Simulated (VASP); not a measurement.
Input:

```
CELL_PARAMETERS angstrom
      0.00000     2.47933     2.47933
      2.47933     0.00000     2.47933
      2.47933     2.47933     0.00000
ATOMIC_POSITIONS crystal
  Eu 0.00000 0.00000 0.00000
  O  0.50000 0.50000 0.50000
```

Method: SCAN meta-GGA, VASP's PBE PAW potentials (set 64) (plane waves; VASP 6.6.1). Settings: 520 eV cut-off, 9×9×9 Γ-centred mesh, Gaussian smearing of 0.050 eV, potentials Eu_2 O.

The 4f electrons are frozen in the core of the lanthanide potential, so 4f levels, which can set the real gap, and their magnetism are missing.

The job: EuO (rock salt), 2 atoms, SCAN, static run, 520 eV, 9×9×9 Γ-centred mesh. Roughly how much core time does it take on a busy server core?

About 50 core-seconds (one run on a shared machine, a rough figure). It had 35 irreducible k-points, 11 bands, up to 869 plane waves and 26 electronic steps.

The compound is EuO in the rock salt structure. This cell is one point of a volume scan, at 1.03 of the reference volume.
